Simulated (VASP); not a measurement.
```
CELL_PARAMETERS angstrom
     -1.74500     1.74500     1.74500
      1.74500    -1.74500     1.74500
      1.74500     1.74500    -1.74500
ATOMIC_POSITIONS crystal
  Li 0.00000 0.00000 0.00000
```

All values below come from r2SCAN meta-GGA, VASP's PBE PAW potentials (set 64) (plane waves; VASP 6.6.1). Run with 530 eV cut-off, 13×13×13 Γ-centred mesh, first-order Methfessel-Paxton smearing of 0.10 eV, potentials Li_sv.

**Question.** The ions, cell shape and volume are relaxed. Give the cell that the relaxation ends in.

**Answer.** 
```
CELL_PARAMETERS angstrom
     -1.73351     1.73351     1.73351
      1.73351    -1.73351     1.73351
      1.73351     1.73351    -1.73351
ATOMIC_POSITIONS crystal
  Li 0.00000 0.00000 0.00000
```
Space group Im-3m (229), at a tolerance of 0.03 Å.

The relaxation stops after 3 ionic steps, with a pressure of -0.06 GPa left.

The compound is Li in the bcc structure. This run relaxes it. Symmetry was kept, so distortions that lower it aren't found.
